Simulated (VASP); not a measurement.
Output of a VASP run:

**OSZICAR**
```
       N       E                     dE             d eps       ncg     rms          rms(c)
DAV:   1     0.384111566664E+02    0.38411E+02   -0.68739E+03  1128   0.102E+03
DAV:   2    -0.139080769838E+02   -0.52319E+02   -0.49050E+02  1376   0.194E+02
DAV:   3    -0.162750847563E+02   -0.23670E+01   -0.23343E+01  1588   0.331E+01
DAV:   4    -0.163622035541E+02   -0.87119E-01   -0.86984E-01  1588   0.643E+00
DAV:   5    -0.163641731762E+02   -0.19696E-02   -0.19693E-02  1592   0.795E-01    0.281E+01
DAV:   6    -0.151800387893E+02    0.11841E+01   -0.28478E+00  1304   0.932E+00    0.213E+01
DAV:   7    -0.151402048790E+02    0.39834E-01   -0.83578E-01  1748   0.537E+00    0.829E+00
DAV:   8    -0.151318751883E+02    0.83297E-02   -0.14029E-01  1284   0.231E+00    0.470E-01
DAV:   9    -0.151296539733E+02    0.22212E-02   -0.17557E-02  1376   0.762E-01    0.230E-01
DAV:  10    -0.151295051164E+02    0.14886E-03   -0.91835E-04  1372   0.275E-01    0.228E-01
DAV:  11    -0.151295304459E+02   -0.25329E-04   -0.13672E-04  1668   0.102E-01    0.630E-02
DAV:  12    -0.151295280919E+02    0.23540E-05   -0.59750E-06  1384   0.218E-02    0.316E-02
DAV:  13    -0.151295268285E+02    0.12634E-05   -0.36035E-06  1376   0.168E-02    0.252E-03
DAV:  14    -0.151295268373E+02   -0.88760E-08   -0.82962E-08   756   0.264E-03
   1 F= -.15129527E+02 E0= -.15129510E+02  d E =-.519854E-04
```

File OUTCAR:
```
------------------------ aborting loop because EDIFF is reached ----------------------------------------
  FORCE on cell =-STRESS in cart. coord.  units (eV):
  Direction    XX          YY          ZZ          XY          YZ          ZX
  --------------------------------------------------------------------------------------
  Total       -0.1595744     -0.1595744     -0.1595744     -0.0000000     -0.0000000     -0.0000000
  in kB       -5.5765479     -5.5765479     -5.5765479     -0.0000000     -0.0000000     -0.0000000
  external PRESSURE =      -5.5765479 kB  Pullay stress =       0.0000000 kB
  volume of cell :       45.85
      direct lattice vectors                 reciprocal lattice vectors
     0.000000000  2.840705000  2.840705000    -0.176012645  0.176012645  0.176012645
     2.840705000  0.000000000  2.840705000     0.176012645 -0.176012645  0.176012645
     2.840705000  2.840705000  0.000000000     0.176012645  0.176012645 -0.176012645
 POSITION                                       TOTAL-FORCE (eV/Angst)
 -----------------------------------------------------------------------------------
      0.00000      0.00000      0.00000         0.000000     -0.000000      0.000000
      2.84070      2.84070      2.84070        -0.000000      0.000000     -0.000000
 -----------------------------------------------------------------------------------
    total drift:                                0.000000      0.000000      0.000000
  FREE ENERGIE OF THE ION-ELECTRON SYSTEM (eV)
  ---------------------------------------------------
  free  energy   TOTEN  =       -15.1295268373 eV

  energy  without entropy=      -15.1294748520  energy(sigma->0) =      -15.12950951
```
(Selected blocks of OUTCAR.)

File POSCAR:
```
YP
1
    0.0000000000     2.8407050000     2.8407050000
    2.8407050000     0.0000000000     2.8407050000
    2.8407050000     2.8407050000     0.0000000000
Y P
1 1
Direct
  0.0000000000   0.0000000000   0.0000000000
  0.5000000000   0.5000000000   0.5000000000
```

Q: Write an INCAR and KPOINTS that could have produced this output.

A: One answer among several that fit: the input of the run itself, PBE GGA, plane waves, VASP's PBE PAW potentials (set 64).

**KPOINTS**
```
Automatic mesh
0
Gamma
10 10 10
0 0 0
```

**INCAR**
```
# general
SYSTEM  = YP
PREC    = Accurate
ENCUT   = 400
LREAL   = F   # projection in real space or not
LASPH   = T   # aspherical one-centre terms

# electronic loop
EDIFF   = 1E-6   # SCF stop (eV)
NELM    = 100
ALGO    = Normal   # blocked Davidson
LMAXMIX = 4

# smearing
ISMEAR  = 1   # Methfessel-Paxton
SIGMA   = 0.1

# functional
GGA     = PE

# ions
ISIF    = 2

# output
LWAVE   = F
LCHARG  = F
```

POTCAR, in this order: Y_sv P (PBE.64 set). Program: vasp_std.

The structure comes from a computed database's YP entry (Fm-3m); how it stands against other phases isn't given here. The cell was not relaxed at this level.
